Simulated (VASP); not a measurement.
**Zn3Sb2: single point with r2SCAN**

Crystal: Zn3Sb2.

```
Zn Sb
1.0
     4.57302   -0.00077    0.00027
    -2.28718    3.96080    0.00046
     0.00042    0.00108    7.22975
Zn Sb
3 2
Direct
  0.35840 0.70573 0.63931
  0.67474 0.33192 0.38499
  0.99496 0.01211 0.01684
  0.29878 0.66220 0.22384
  0.66494 0.34961 0.76543
```

The cell was built by a generator and needn't be a form met in nature.

```
Program             : VASP 6.6.1
Task                : single point
Functional          : r2SCAN
Potentials or basis : VASP PAW PBE potentials, release 64 (Zn, Sb)
Cutoff              : 520 eV
k mesh              : 5 × 5 × 3
Occupations         : fermi-dirac, width 0.0126 eV
Spin                : no spin polarisation
```

The pressure is -5.7 GPa and the largest force is 0.349 eV/Å. The band gap on the k mesh is none (metal or under the smearing width) and the valence electrons inside the program's atomic spheres are Zn 10.64, 10.55; Sb 2.39, 2.42.

Forces on the atoms (eV/Å):
```
Zn  -0.126 -0.256 -0.201
Zn  -0.164 -0.038 -0.009
Zn   0.082  0.019  0.149
Sb   0.045  0.038  0.140
Sb   0.163  0.237 -0.078
```

Stress tensor (GPa, compression positive):
```
-7.13  0.23 -0.46
 0.23 -6.80  0.28
-0.46  0.28 -3.25
```

Levels at points of the mesh, in eV from the Fermi level:
| k point | band 21 | band 22 | band 23 | band 24 | band 25 | band 26 |
| --- | --- | --- | --- | --- | --- | --- |
| (0.00, 0.00, 0.00) | -0.01 | 0.11 | 0.21 | 0.32 | 0.60 | 3.19 |

It took 3.7 min on 1 thread of Intel(R) Xeon(R) 6975P-C (Granite Rapids), on a shared host, peak memory 0.34 GiB.

Caveat: the PAW data sets were made with another functional, which shifts forces and pressure a little; tetrahedron occupations give inexact forces and stress in metals. Spin-orbit coupling is left out, which matters for the levels of Sb.
